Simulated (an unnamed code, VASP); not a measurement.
# Cross-check of GdN (rocksalt prototype) between VASP and the unnamed code, part 2 of 2

Aim: how closely do two programs agree when they are given the same cell, functional and k mesh? The cell is invented: As first built, before any earlier steps moved the atoms or strained the cell (in the runner's words): rocksalt prototype, lattice guessed from radii. It may not be a known or stable phase. The cell is taken from a series of runs on this material, whose earlier steps may have relaxed, scaled, displaced or heated it; both programs get it as it stands.

VASP 6.6.1 and the unnamed code.

So far: Set-up; the unnamed code: single point, PBE, DFT+U.

## (3) VASP: single point, PBE, DFT+U

Level of this step: PBE, DFT+U (Gd f 6 eV), spin-polarised from a ferrimagnetic start; plane waves and PAW (Gd, N); invented cell (VASP).

The same cell, functional, mesh and smearing now go to VASP, with its own data sets.

Lines of VASP's logs that name or quote its potential files are left out.

Input file INCAR:

```
SYSTEM = GdN
PREC = Accurate
ENCUT = 520
EDIFF = 1E-06
NELM = 200
ISMEAR = -1
SIGMA = 0.05
LREAL = .FALSE.
ALGO = Normal
GGA = PE
NBANDS = 49
ISPIN = 2
MAGMOM = 6.93 6.93 -6.92 -0.05 -0.05 -0.05
LDAU = .TRUE.
LDAUTYPE = 2
LDAUL = 3 -1
LDAUU = 6 0
LDAUJ = 0 0
LDAUPRINT = 1
LASPH = .TRUE.
LMAXMIX = 6
AMIX = 0.2
BMIX = 1E-04
AMIX_MAG = 0.8
BMIX_MAG = 1E-04
LORBIT = 11
LWAVE = .FALSE.
LCHARG = .FALSE.
ISIF = 2
GGA_COMPAT = .FALSE.
KPAR = 2
```

Input file POSCAR:

```
GdN
1.0
    0.0000000000     -2.5020814280     -2.5020814280
   -5.0041628560      0.0000000000      0.0000000000
    2.5020814280      5.0041628560     -2.5020814280
Gd N
3 3
Direct
    0.6666666667      0.6666666667      0.3333333333
    0.3333333333      0.3333333333      0.6666666667
    0.0000000000      0.0000000000      0.0000000000
    0.6666666667      0.1666666667      0.3333333333
    0.3333333333      0.8333333333      0.6666666667
    0.0000000000      0.5000000000      0.0000000000
```

Input file KPOINTS:

```
Automatic mesh
0
Gamma
11 11 11
0 0 0
```

PAW data sets: Gd and N (PBE family, release 64).

On the command line:

```
$ mpirun -np 2 vasp_std
```

Numbers of over 12 decimals in the logs are rounded to 6 here.

The program printed:

```text
[banner, memory and clock lines left out]
running    2 mpi-ranks, on    1 nodes
 distrk:  each k-point on    1 cores,    2 groups
 distr:  one band on    1 cores,    1 groups

 POSCAR found type information on POSCAR GdN
 POSCAR found :  2 types and       6 ions
 LDA part: xc-table for (Slater+PW92), standard interpolation
 POSCAR, INCAR and KPOINTS ok, starting setup
 FFT: planning ... GRIDC
 FFT: planning ... GRID_SOFT
 FFT: planning ... GRID
 WAVECAR not read
 entering main loop
       N       E                     dE             d eps       ncg     rms          rms(c)
DAV:   1     0.726455978113E+03    0.72646E+03   -0.20197E+04 63084   0.707E+03
DAV:   2     0.188388090562E+03   -0.53807E+03   -0.45409E+03 70349   0.911E+02
DAV:   3    -0.179322018170E+02   -0.20632E+03   -0.19031E+03 69253   0.363E+02
DAV:   4    -0.516887361241E+02   -0.33757E+02   -0.33081E+02 74646   0.147E+02
DAV:   5    -0.583672083912E+02   -0.66785E+01   -0.66434E+01 83945   0.656E+01    0.104E+02
DAV:   6    -0.653347579755E+02   -0.69675E+01   -0.36106E+01 74187   0.149E+02    0.147E+02
DAV:   7    -0.670737418525E+02   -0.17390E+01   -0.16818E+01 83908   0.309E+01    0.957E+01
DAV:   8    -0.681690548807E+02   -0.10953E+01   -0.27336E+00 81477   0.327E+01    0.807E+01
DAV:   9    -0.683199924472E+02   -0.15094E+00   -0.16715E+00 81255   0.200E+01    0.798E+01
DAV:  10    -0.686438355149E+02   -0.32384E+00   -0.12429E+00 84516   0.107E+01    0.766E+01
DAV:  11    -0.685777289236E+02    0.66107E-01   -0.17581E-01 84096   0.539E+00    0.888E+01
DAV:  12    -0.687899043472E+02   -0.21218E+00   -0.22813E-01 81382   0.559E+00    0.108E+02
DAV:  13    -0.683862668594E+02    0.40364E+00   -0.12245E+00 74832   0.130E+01    0.532E+01
DAV:  14    -0.684160152981E+02   -0.29748E-01   -0.56990E-01 84568   0.288E+00    0.205E+01
[...]
DAV:  20    -0.684202064704E+02    0.79352E-04   -0.12977E-03 79096   0.383E-01    0.142E+00
DAV:  21    -0.684202398511E+02   -0.33381E-04   -0.36006E-04 84487   0.131E-01    0.882E-01
DAV:  22    -0.684202170133E+02    0.22838E-04   -0.19104E-04 82192   0.133E-01    0.315E-01
DAV:  23    -0.684202202766E+02   -0.32633E-05   -0.37910E-05 73840   0.288E-02    0.271E-01
DAV:  24    -0.684202216327E+02   -0.13561E-05   -0.13419E-05 64136   0.378E-02    0.354E-01
DAV:  25    -0.684202241113E+02   -0.24786E-05   -0.11186E-05 62840   0.328E-02    0.218E-01
DAV:  26    -0.684202228729E+02    0.12385E-05   -0.29980E-06 46424   0.283E-02    0.202E-01
DAV:  27    -0.684202220567E+02    0.81614E-06   -0.22467E-06 45832   0.151E-02
   1 F= -.68420222E+02 E0= -.68419752E+02  d E =-.939795E-03  mag=     6.9999
```

From OUTCAR (step 3):

```text
ion  position               nearest neighbor table
   1  0.667  0.667  0.333-   6 2.50   4 2.50   5 2.50   4 2.50   6 2.50   5 2.50   2 3.54   3 3.54
                             2 3.54   3 3.54   3 3.54   2 3.54   3 3.54   3 3.54   2 3.54   2 3.54
   2  0.333  0.333  0.667-   6 2.50   5 2.50   6 2.50   5 2.50   4 2.50   4 2.50   3 3.54   1 3.54
                             1 3.54   3 3.54   1 3.54   3 3.54   3 3.54   3 3.54   1 3.54   1 3.54
   3  0.000  0.000  0.000-   4 2.50   5 2.50   4 2.50   6 2.50   6 2.50   5 2.50   2 3.54   1 3.54
                             2 3.54   1 3.54   2 3.54   1 3.54   1 3.54   1 3.54   2 3.54   2 3.54
   4  0.667  0.167  0.333-   3 2.50   1 2.50   2 2.50   1 2.50   3 2.50   2 2.50
   5  0.333  0.833  0.667-   3 2.50   2 2.50   3 2.50   2 2.50   1 2.50   1 2.50
   6  0.000  0.500  0.000-   1 2.50   2 2.50   1 2.50   3 2.50   3 2.50   2 2.50

  LATTYP: Found a body centered orthorhombic cell.
 ALAT       =     3.5384774896
 B/A-ratio  =     1.4142135624
 C/A-ratio  =     3.0000000000

 Subroutine GETGRP returns: Found  8 space group operations
 (whereof  8 operations were pure point group operations)

The static configuration has the point symmetry D_2h.

 Found    216 irreducible k-points:

   k-points           NKPTS =    216   k-points in BZ     NKDIM =    216   number of bands    NBANDS=     49

   dimension x,y,z NGX =    28 NGY =   40 NGZ =   48
   dimension x,y,z NGXF=    56 NGYF=   80 NGZF=   96

   ENCUT  =  520.0 eV  38.22 Ry    6.18 a.u.   6.58  9.30 11.40*2*pi/ulx,y,z

   NELECT =      69.0000    total number of electrons

 k-points in reciprocal lattice and weights: Automatic mesh
   0.00000000  0.00000000  0.00000000       0.001
   0.09090909  0.00000000  0.00000000       0.003
   0.18181818  0.00000000  0.00000000       0.003
   0.27272727  0.00000000  0.00000000       0.003
   0.36363636  0.00000000  0.00000000       0.003
   0.45454545  0.00000000  0.00000000       0.003
   0.00000000  0.09090909  0.00000000       0.003
   0.09090909  0.09090909  0.00000000       0.006
   0.18181818  0.09090909  0.00000000       0.006
[...]
o =  0.9932  v =  0.0000  0.0000  0.0000  0.0000  0.0000  0.0000  0.0000  0.5628  0.0000  0.4281  0.7071 -0.0000 -0.0062  0.0000      0.0000  0.0000  0.0000  0.0000  0.0000  0.0000  0.0000  0.0000  0.0000  0.0000  0.0000  0.0000  0.0000  0.0000
  o =  0.9932  v =  0.0000  0.0000  0.0000  0.0000  0.0000  0.0000  0.0000  0.0000  0.0046  0.0000  0.0000  0.6124 -0.0000 -0.7906      0.0000  0.0000  0.0000  0.0000  0.0000  0.0000  0.0000  0.0000  0.0000  0.0000  0.0000  0.0000  0.0000  0.0000

 average (electrostatic) potential at core
       1 -40.6107       2 -40.6107       3 -40.6110       4 -63.2094       5 -63.2094
       6 -63.2074

 E-fermi :   3.7255

 spin component 1
 k-point     1 :       0.0000    0.0000    0.0000
  band No.  band energies     occupation
    ...
     31       1.0687      1.00000
     32       1.9876      1.00000
     33       2.0898      1.00000
     34       2.2506      1.00000
     35       2.3823      1.00000
     36       3.7321      0.46696
     37       3.7327      0.46436
     38       3.7368      0.44393
     39       6.4948      0.00000
     40       6.5664      0.00000
    ...

 k-point     2 :       0.0909    0.0000    0.0000
  band No.  band energies     occupation
    ...
     34       2.2615      1.00000
     35       2.3962      1.00000
     36       3.2106      0.99997
     37       3.5396      0.97628
     38       3.6268      0.87816
     39       6.4407      0.00000
     40       6.6149      0.00000
     41       6.7386      0.00000
     42       6.9093      0.00000
     43       7.5093      0.00000
    ...

 k-point     3 :       0.1818    0.0000    0.0000
  band No.  band energies     occupation
    ...
     34       2.3007      1.00000
     35       2.3381      1.00000
     36       2.4392      1.00000
     37       3.1112      1.00000
     38       3.3711      0.99917
     39       6.1774      0.00000
     40       6.6618      0.00000
     41       6.9107      0.00000
     42       7.3934      0.00000
     43       7.5502      0.00000
    ...

 k-point     4 :       0.2727    0.0000    0.0000
  band No.  band energies     occupation
    ...
     34       2.3450      1.00000
     35       2.3657      1.00000
     36       2.5610      1.00000
     37       2.6600      1.00000
     38       3.0658      1.00000
     39       5.6226      0.00000
     40       5.9666      0.00000
     41       7.2324      0.00000
     42       7.4294      0.00000
     43       7.9771      0.00000
    ...

 k-point     5 :       0.3636    0.0000    0.0000
  band No.  band energies     occupation
    ...
     34       2.3472      1.00000
     35       2.3771      1.00000
     36       2.7827      1.00000
     37       2.8277      1.00000
     38       2.8365      1.00000
     39       4.6618      0.00000
     40       5.8817      0.00000
     41       6.7815      0.00000
     42       8.0650      0.00000
     43       8.5147      0.00000
    ...

 k-point     6 :       0.4545    0.0000    0.0000
  band No.  band energies     occupation
    ...
     34       2.4382      1.00000
     35       2.5182      1.00000
     36       2.5724      1.00000
     37       3.2470      0.99993
     38       3.3705      0.99918
     39       3.8778      0.04544
     40       5.9092      0.00000
     41       6.4825      0.00000
     42       8.4897      0.00000
     43       8.6968      0.00000
    ...

  Total        0.1343555      0.1279983      0.1279983      0.0000000     -0.0299472     -0.0000000
  in kB        2.2903957      2.1820221      2.1820221      0.0000000     -0.5105181     -0.0000000
  external PRESSURE =       2.2181466 kB  Pullay stress =       0.0000000 kB

  energy-cutoff  :      520.00
  volume of cell :       93.98
      direct lattice vectors                 reciprocal lattice vectors
     0.000000000 -2.502081428 -2.502081428     0.000000000 -0.133222416 -0.266444832
    -5.004162856  0.000000000  0.000000000    -0.199833624  0.066611208 -0.066611208
     2.502081428  5.004162856 -2.502081428     0.000000000  0.133222416 -0.133222416

 POSITION                                       TOTAL-FORCE (eV/Angst)
 -----------------------------------------------------------------------------------
     -2.50208     -0.00000     -2.50208         0.000000      0.004326     -0.004326
      0.00000      2.50208     -2.50208        -0.000000     -0.004326      0.004326
      0.00000      0.00000      0.00000         0.000000      0.000000      0.000000
     -0.00000     -0.00000     -2.50208         0.000000     -0.008569      0.008569
     -2.50208      2.50208     -2.50208        -0.000000      0.008569     -0.008569
     -2.50208      0.00000      0.00000        -0.000000      0.000000     -0.000000
 -----------------------------------------------------------------------------------
    total drift:                                0.000000      0.000000      0.000000

  FREE ENERGIE OF THE ION-ELECTRON SYSTEM (eV)
  ---------------------------------------------------
  free  energy   TOTEN  =       -68.4202220567 eV

  energy  without entropy=      -68.4192822621  energy(sigma->0) =      -68.41975216

 total charge
# of ion       s       p       d       f       tot
--------------------------------------------------
    1        2.035   5.667   0.535   6.973  15.210
    2        2.035   5.667   0.535   6.973  15.210
    3        2.035   5.668   0.534   6.973  15.210
    4        1.248   2.385   0.000   0.000   3.633
    5        1.248   2.385   0.000   0.000   3.633
    6        1.248   2.385   0.000   0.000   3.633
--------------------------------------------------
tot          9.850  24.157   1.603  20.919  56.529

 magnetization (x)
# of ion       s       p       d       f       tot
--------------------------------------------------
    1       -0.005  -0.086   0.059   6.894   6.862
    2       -0.005  -0.086   0.059   6.894   6.862
    3        0.005   0.085  -0.047  -6.895  -6.852
    4       -0.003  -0.034   0.000   0.000  -0.037
    5       -0.003  -0.034   0.000   0.000  -0.037
    6       -0.003  -0.036   0.000   0.000  -0.039
--------------------------------------------------
tot         -0.015  -0.191   0.071   6.893   6.758

[... 6 further parts left out ...]
```

The run ends at a pressure of 0.22 GPa, with forces up to 0.012 eV/Å.

## (4) Comparison

Known differences besides the potentials themselves: VASP starts from the moments at which the unnamed code ended; U acts on the PAW sphere in VASP and on atomic orbitals in the unnamed code, so only states and trends compare; the cutoff is 420 eV in the unnamed code and 520 eV in VASP; site moments are counted in spheres of each program's own size. Total energies have different zeros and are not compared.

The two programs side by side:

```
          quantity  unnamed  VASP  difference
 total moment (μB)    7.00   7.00        0.00
moment on Gd1 (μB)    6.93   6.86       +0.06
moment on Gd2 (μB)    6.93   6.86       +0.06
moment on Gd3 (μB)   -6.92  -6.85       -0.07
 moment on N6 (μB)   -0.05  -0.04       -0.01
```

VASP's last cycles still show a density residual of 2e-02, so its state may not be settled.

## (5) Results

```
difference in total moment (single point, PBE, DFT+U) : -0.0011 μB
```

What this shows: The difference in total moment is -0.0011 μB (single point, PBE, DFT+U). How closely two codes agree says nothing of how well the functional describes the real material.

[Lines on the potential files, build, host, timing and source positions are cut from VASP's logs without a mark.]

[Logs are printed without paths, hosts, clocks, repeated set-up lines and the standing remarks that a program may print on its own settings, such as how far it seeks lower states.]

[Hosts, paths, dates, database ids (printed as entryN), source tags and the programs' standing remarks are cut or masked in the printed files.]

[VASP runs that did not converge can be left out without a line of their own.]
